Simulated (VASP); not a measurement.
Level of theory: PBE GGA, VASP's PBE PAW potentials (set 64) (plane waves; VASP).

VASP input:

**KPOINTS**
```
Automatic mesh
0
Gamma
12 12 12
0 0 0
```

### INCAR
```
SYSTEM = ZrN
PREC = Accurate
ENCUT = 520
EDIFF = 1E-6
NELM = 100
ALGO = Normal
LREAL = .FALSE.
LASPH = .TRUE.
ISMEAR = 0
SIGMA = 0.05
GGA = PE
LMAXMIX = 4
LWAVE = .FALSE.
LCHARG = .FALSE.
ISIF = 2
NELECT = 16.98
```

### POSCAR
```
ZrN
1.0
  0.0000000000   2.2900000000   2.2900000000
  2.2900000000   0.0000000000   2.2900000000
  2.2900000000   2.2900000000   0.0000000000
Zr N
1 1
direct
  0.0000000000   0.0000000000   0.0000000000
  0.5000000000   0.5000000000   0.5000000000
```

POTCAR, in this order: Zr_sv N (PBE.64 set). Program: vasp_std.

The cell is charged, with a uniform compensating background.

Problem. What does the run give for the energy per atom (σ→0), band gap (on the k-mesh)?

Solution. 
```json
{
 "energy per atom (σ→0)": "-10.307 eV/atom",
 "band gap (on the k-mesh)": "none (metal, semimetal or under 0.01 eV)"
}
```

File OSZICAR:
```
...
DAV:   7    -0.206363128214E+02    0.66353E-01   -0.11598E+00  2244   0.863E+00    0.639E+00
DAV:   8    -0.206226095569E+02    0.13703E-01   -0.22098E-01  2032   0.425E+00    0.102E+00
DAV:   9    -0.206151726113E+02    0.74369E-02   -0.62048E-02  2224   0.160E+00    0.433E-01
DAV:  10    -0.206148237930E+02    0.34882E-03   -0.46499E-03  1984   0.756E-01    0.209E-01
DAV:  11    -0.206148145930E+02    0.92000E-05   -0.28958E-04  1996   0.203E-01    0.345E-02
DAV:  12    -0.206148109065E+02    0.36864E-05   -0.61935E-06  2364   0.262E-02    0.771E-03
DAV:  13    -0.206148110293E+02   -0.12278E-06   -0.52522E-07  1184   0.757E-03
   1 F= -.20614811E+02 E0= -.20614425E+02  d E =-.772024E-03
```

The compound is ZrN in the rock salt structure. The cell was not relaxed at this level. The run is one of a series of settings (ISMEAR = 0, NELECT = 16.98, SIGMA = 0.05 against the base run), some of them coarse on purpose. The electron count is fractional (16.98) and the run is not spin-polarised, so the bands can't all be full or empty, which forces a metal.
